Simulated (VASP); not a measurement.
VASP runs on InP (space group F-43m) share one base input (PBE GGA, plane waves, VASP's PBE PAW potentials (set 64)) and change the settings named in each case.

KPOINTS:
```
Automatic mesh
0
Gamma
5 5 5
0 0 0
```

### INCAR
```
SYSTEM  =  InP
PREC  =  Accurate; ENCUT  =  300; LREAL  =  F
LASPH  =  T
EDIFF  =  1E-6; NELM  =  100; ALGO  =  Normal
LMAXMIX  =  4
ISMEAR  =  -1; SIGMA  =  0.01
GGA  =  PE
ISIF  =  2
LWAVE  =  F; LCHARG  =  F
```

### POSCAR
```
InP
4.25780
  0.0000000000   0.7071067218   0.7071067218
  0.7071067218   0.0000000000   0.7071067218
  0.7071067218   0.7071067218   0.0000000000
In P
1 1
Direct
  0.0000000000   0.0000000000   0.0000000000
  0.2500000000   0.2500000000   0.2500000000
```

POTCAR, in this order: In_d P (PBE.64 set). Program: vasp_std.

| change | E(σ→0) (eV/atom) | pressure (GPa) |
|---|---|---|
| base run | -4.1804 | -2.07 |
| GGA = PS | -4.5325 | -4.39 |
| GGA_COMPAT = .FALSE., LNONCOLLINEAR = .TRUE., LSORBIT = .TRUE., MAGMOM = 0.0 0.0 0.0 0.0 0.0 0.0, program vasp_ncl | -4.1978 | -2.10 |
| KPOINTS 7×7×7 Γ-centred mesh | -4.1956 | -2.08 |
 Energies of different potentials or functionals have different zeros.  Unless said otherwise, spin-orbit coupling is left out, though it shifts the bands of the heavy elements here. At 300 eV the pressure can carry a Pulay error.

Left out are runs that ran out of time, are held back, or changed the cell or the kind of run, fixed moments of cells without a moment, rows past the twelfth, gaps on odd meshes, pressures of charged cells and columns that move by less than the noise.

The structure comes from a computed database's InP entry; how it stands against other phases isn't given here. The cell was not relaxed at this level, its lattice was scaled by up to 2.5 %.
